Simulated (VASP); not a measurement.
The input files of a VASP run:

### POSCAR
```
CaBr2
1
    6.6549700000     0.0000000000     0.0000000000
    0.0000000000     6.9055300000     0.0000000000
    0.0000000000     0.0000000000     4.3657700000
Ca Br
2 4
Direct
  0.0000000000   0.0000000000   0.0000000000
  0.5000000000   0.5000000000   0.5000000000
  0.2754500000   0.3274700000   0.0000000000
  0.7245500000   0.6725300000   0.0000000000
  0.7754500000   0.1725300000   0.5000000000
  0.2245500000   0.8274700000   0.5000000000
```

INCAR:
```
LSORBIT=.TRUE.
LMAXMIX=4   # l cut-off of mixed one-centre charges
LNONCOLLINEAR=.TRUE.
SIGMA=0.01   # width (eV)
EDIFF=1E-6   # SCF stop (eV)
NELM=100   # most electronic steps
LCHARG=.FALSE.
ISMEAR=0   # Gaussian
LORBIT=11
ISIF=2
LWAVE=.FALSE.
ENCUT=300
GGA_COMPAT=.FALSE.
LREAL=.FALSE.   # projection in real space or not
ALGO=Normal   # blocked Davidson
GGA=PS   # PBEsol
MAGMOM=0.0 0.0 0.0 0.0 0.0 0.0 0.0 0.0 0.0 0.0 0.0 0.0 0.0 0.0 0.0 0.0 0.0 0.0
PREC=Accurate
SYSTEM=CaBr2
LASPH=.TRUE.   # aspherical one-centre terms
```

### KPOINTS
```
Automatic
0
gamma
 2 2 3
0 0 0
```

POTCAR, in this order: Ca_sv Br (PBE.64 set). Program: vasp_ncl.

Problem. Translate this PBEsol+SOC calculation to the unnamed code.

Solution. One equivalent input (not run):
Unnamed-code input:
```yaml
crystal:
  lattice:
    - [6.6549700, 0.0000000, 0.0000000]
    - [0.0000000, 6.9055300, 0.0000000]
    - [0.0000000, 0.0000000, 4.3657700]
  atoms:
    - { symbol: Ca, position: [0.0000000, 0.0000000, 0.0000000] }
    - { symbol: Ca, position: [0.5000000, 0.5000000, 0.5000000] }
    - { symbol: Br, position: [0.2754500, 0.3274700, 0.0000000] }
    - { symbol: Br, position: [0.7245500, 0.6725300, 0.0000000] }
    - { symbol: Br, position: [0.7754500, 0.1725300, 0.5000000] }
    - { symbol: Br, position: [0.2245500, 0.8274700, 0.5000000] }
kpoints:
  mp_grid: { grid: [2, 2, 3] }
hamiltonian:
  xc: pbesol
  pseudopotentials: { kind: paw }
magnetization: { noncollinear: true, spin_orbit: true }
scf:
  occupations: { method: gaussian, width: 0.01 }
  max_iter: 100
output: { forces: true, stress: true, eigenvalues: true }
```
Limits of the translation: each code has its own PAW files, so the cut-off isn't converted (ENCUT is set for VASP's; basis.ecutwfc is left out, and the unnamed code then takes the one that its files recommend); the unnamed code stops its SCF on the density residual and VASP on the energy change (EDIFF).

The structure comes from a computed database's CaBr2 entry (Pnnm); how it stands against other phases isn't given here. The cell was not relaxed at this level. The k-mesh is coarse (spacing up to 0.48 per Å, 2π included), so the numbers may not be converged in it. The run is one of a series of settings (GGA_COMPAT = .FALSE., LNONCOLLINEAR = .TRUE., LSORBIT = .TRUE., MAGMOM = 0.0 0.0 0.0 0.0 0.0 0.0 0.0 0.0 0.0 0.0 0.0 0.0 0.0 0.0 0.0 0.0 0.0 0.0, program vasp_ncl against the base run), some of them coarse on purpose.
